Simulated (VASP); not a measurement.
Cr (bcc, AFM order) relaxed at rising pressure, in one space group throughout; other phases were not tried. The pressures are those reached. Method: PBE GGA, VASP's PBE PAW potentials (set 64) (plane waves; VASP).

| P (GPa) | V (Å³/atom) | k-mesh |
|---|---|---|
| 0.04 | 11.767 | 13×13×13 |
| 5.12 | 11.477 | 13×13×13 |
| 9.93 | 11.243 | 13×13×13 |
| 19.87 | 10.821 | 13×13×13 |
| 29.97 | 10.489 | 13×13×13 |

Fit an equation of state and predict the volume at 44.80 GPa.

Least squares on the third-order Birch-Murnaghan form, P = (3B0/2)(y⁷ − y⁵)[1 + (3/4)(B′ − 4)(y² − 1)] with y = (V0/V)^(1/3), gives V0 = 11.772 Å³/atom, B0 = 187 GPa and B′ = 5.6, and so 10.084 Å³/atom. The run gave 10.111 Å³/atom, +0.3 % from the fit.

Pressures at which the relaxation failed are left out.

The compound is Cr in the bcc, AFM order structure. Each run started from antiparallel moments of 1 μB per atom; other spin orders were not tried. At 19.87 GPa only about 0.26 μB per atom is left, so AFM names the starting order, not a fixed moment, and one smooth equation of state is fitted across a changing magnetic state.
